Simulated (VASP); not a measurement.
MoP (space group P-6m2): computed properties

These are r2SCAN+rVV10, VASP's PBE PAW potentials (set 64) (plane waves; VASP) values and carry that method's errors.

For MoP, the space group is P-6m2 (187) and the cell is a = b = 3.226 Å, c = 3.179 Å, α = β = 90.00°, γ = 120.00°. The volume per atom is 14.33 Å³/atom and the band gap (over mesh and band path) comes out as none (metal, semimetal or under 0.01 eV). The density comes out as 7.35 g/cm³.

```cif
data_MoP
_chemical_formula_sum 'Mo1 P1'
_space_group_name_H-M_alt 'P-6m2'
_space_group_IT_number 187
_space_group_name_Hall 'P -6 2'
_cell_length_a 3.22631
_cell_length_b 3.22631
_cell_length_c 3.17930
_cell_angle_alpha 90.000
_cell_angle_beta 90.000
_cell_angle_gamma 120.000
loop_
_atom_site_label
_atom_site_type_symbol
_atom_site_symmetry_multiplicity
_atom_site_Wyckoff_symbol
_atom_site_fract_x
_atom_site_fract_y
_atom_site_fract_z
_atom_site_occupancy
Mo1 Mo 1 a 0.00000 0.00000 0.00000 1
P1 P 1 d 0.33333 0.66667 0.50000 1
```

The structure comes from a measured MoP entry (P-6m2) of the Crystallography Open Database, whose conditions weren't checked. It was relaxed first. Symmetry was kept, so distortions that lower it aren't found. The electron count is odd and the run is not spin-polarised, which forces a metal.
